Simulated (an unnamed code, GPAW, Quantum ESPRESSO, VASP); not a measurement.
# One structure in several programs: BaP₄Pd₂ (I4/mmm, 7 atoms in the cell)

Self-consistent single point.

```xyz
7
Lattice="-3.4219 3.4219 2.9869 3.4219 -3.4219 2.9869 3.4219 3.4219 -2.9869" Properties=species:S:1:pos:R:3 pbc="T T T"
Ba     0.0000     0.0000     0.0000
P      3.4219     1.8739     0.0000
P      0.0000     1.5480     2.9869
P      1.5480     0.0000     2.9869
P      1.8739     3.4219     0.0000
Pd     0.0000     3.4219     1.4934
Pd     3.4219     0.0000     1.4934
```

Shared settings, as the unnamed code writes them: kpoints.mp_grid.grid = 7 7 7; scf.occupations.method = fermi_dirac; scf.occupations.width = 0.136 eV. Potentials and cutoffs stand in the table.

```csv
code,model,pressure (GPa),largest force (eV/Å),cutoff
GPAW,"LDA (Perdew-Wang 92), GPAW PAW datasets LDA (gpaw-data 1.0.1)",-4.24,0.474,550 eV
unnamed code,"LDA (PW92), PAW files made with PBE",-4.84,0.435,default
Quantum ESPRESSO,"LDA (PZ), GBRV 1.5 ultrasoft (LDA) pseudopotentials",-4.49,0.413,40 Ry
VASP,"LDA (PZ), VASP's LDA PAW potentials (set 64)",-4.59,0.399,300 eV
```

On the unnamed code's run: spin polarisation is off.

The spread over the programs that give each value: pressure within 0.60 GPa; largest force within 0.075 eV/Å.

The unnamed code's pressure is given at a fixed set of plane waves, as the other plane-wave codes print theirs. The same LDA comes in different parametrisations, which differ slightly.

On the base mesh (6 6 6) the same programs gave: GPAW pressure -4.24 GPa; Quantum ESPRESSO pressure -4.49 GPa; the unnamed code pressure -4.83 GPa; VASP pressure -4.59 GPa.

VASP's run is marked for a possible Pulay error in its stress at this cutoff; no cutoff test was made.

The starting cell comes from a database of computed structures (which also holds hypothetical and non-ambient phases and stackings), without a prior relaxation at this level.

Left out of this page: SIESTA (not drawn, or without a comparable value).

Keys are those of the unnamed code.
